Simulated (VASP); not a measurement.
Method: r2SCAN meta-GGA, VASP's PBE PAW potentials (set 64) (plane waves; VASP).

Gaps are without spin-orbit coupling.

| Property | Result |
|---|---|
| volume per atom | 19.10 Å^3/atom |
| band gap (over mesh and band path) | 0.96 eV |
| smallest direct gap (over mesh and band path) | 0.96 eV |

Task: Which relaxed crystal gives these values?
A) CuCl, F-43m (216)
B) NaBr, Fm-3m (225)
C) PbI2, P-3m1 (164)
D) Li3N, P6/mmm (191)

Result: A, CuCl, F-43m (216)
